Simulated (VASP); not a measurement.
VASP runs on MnAs (space group P6_3/mmc) share one base input (PBE GGA, plane waves, VASP's PBE PAW potentials (set 64)) and change the settings named in each case.

**KPOINTS**
```
kpoints
0
gamma
4 4 1
0 0 0
```

**INCAR**
```
SYSTEM = MnAs
PREC = Accurate
ENCUT = 300
EDIFF = 1E-6
NELM = 100
ALGO = Normal
LREAL = .FALSE.
LASPH = .TRUE.
ISMEAR = 0
SIGMA = 0.136
GGA = PE
LMAXMIX = 4
LWAVE = .FALSE.
LCHARG = .FALSE.
ISIF = 2
ISPIN = 2
MAGMOM = 4.0 4.0 4.0 4.0 0.0 0.0 0.0 0.0
LORBIT = 11
```

POSCAR:
```
MnAs
3.4822720
  1.0000000000   0.0000000000   0.0000000000
 -0.5000000000   0.8660253995   0.0000000000
  0.0000000000   0.0000000000   3.3736264715
Mn As
4 4
Direct
  0.3333330000   0.6666670000   0.1250000000
  0.6666670000   0.3333330000   0.6250000000
  0.6666670000   0.3333330000   0.8750000000
  0.3333330000   0.6666670000   0.3750000000
  0.0000000000   0.0000000000   0.0000000000
  0.0000000000   0.0000000000   0.5000000000
  0.3333330000   0.6666670000   0.7500000000
  0.6666670000   0.3333330000   0.2500000000
```

POTCAR, in this order: Mn_pv As (PBE.64 set). Program: vasp_std.

```json
[
 {"change": "base run", "E(σ→0) (eV/atom)": "-6.9369", "pressure (GPa)": "5.17", "largest force (eV/Å)": "0.040", "−TS (eV)": "-0.0718"},
 {"change": "GGA = PS", "E(σ→0) (eV/atom)": "-7.4922", "pressure (GPa)": "-0.96", "largest force (eV/Å)": "0.127", "−TS (eV)": "-0.0712"},
 {"change": "GGA_COMPAT = .FALSE., ISPIN removed, LNONCOLLINEAR = .TRUE., LSORBIT = .TRUE., MAGMOM = 0.0 0.0 4.0 0.0 0.0 4.0 0.0 0.0 4.0 0.0 0.0 4.0 0.0 0.0 0.0 0.0 0.0 0.0 0.0 0.0 0.0 0.0 0.0 0.0, program vasp_ncl", "E(σ→0) (eV/atom)": "…", "pressure (GPa)": "…", "largest force (eV/Å)": "…", "−TS (eV)": "…"},
 {"change": "KPOINTS 1×1×1 Γ-centred mesh", "E(σ→0) (eV/atom)": "-4.7416", "pressure (GPa)": "10.66", "largest force (eV/Å)": "0.305", "−TS (eV)": "-0.0174"}
]
```

Q: Fill in the missing entries.

A: 
- GGA_COMPAT = .FALSE., ISPIN removed, LNONCOLLINEAR = .TRUE., LSORBIT = .TRUE., MAGMOM = 0.0 0.0 4.0 0.0 0.0 4.0 0.0 0.0 4.0 0.0 0.0 4.0 0.0 0.0 0.0 0.0 0.0 0.0 0.0 0.0 0.0 0.0 0.0 0.0, program vasp_ncl, E(σ→0) (eV/atom): -6.9499
- GGA_COMPAT = .FALSE., ISPIN removed, LNONCOLLINEAR = .TRUE., LSORBIT = .TRUE., MAGMOM = 0.0 0.0 4.0 0.0 0.0 4.0 0.0 0.0 4.0 0.0 0.0 4.0 0.0 0.0 0.0 0.0 0.0 0.0 0.0 0.0 0.0 0.0 0.0 0.0, program vasp_ncl, pressure (GPa): 5.18
- GGA_COMPAT = .FALSE., ISPIN removed, LNONCOLLINEAR = .TRUE., LSORBIT = .TRUE., MAGMOM = 0.0 0.0 4.0 0.0 0.0 4.0 0.0 0.0 4.0 0.0 0.0 4.0 0.0 0.0 0.0 0.0 0.0 0.0 0.0 0.0 0.0 0.0 0.0 0.0, program vasp_ncl, largest force (eV/Å): 0.038
- GGA_COMPAT = .FALSE., ISPIN removed, LNONCOLLINEAR = .TRUE., LSORBIT = .TRUE., MAGMOM = 0.0 0.0 4.0 0.0 0.0 4.0 0.0 0.0 4.0 0.0 0.0 4.0 0.0 0.0 0.0 0.0 0.0 0.0 0.0 0.0 0.0 0.0 0.0 0.0, program vasp_ncl, −TS (eV): -0.0724

Energies of different potentials or functionals have different zeros. At this cut-off the stress carries a Pulay error, which pulls relaxed volumes low. The moments were started parallel, and other spin orders were not tried in this run.

The structure was generated: MnAs was put into an ordered model structure, which need not be its known phase. The cell was not relaxed at this level, and it may have been scaled.
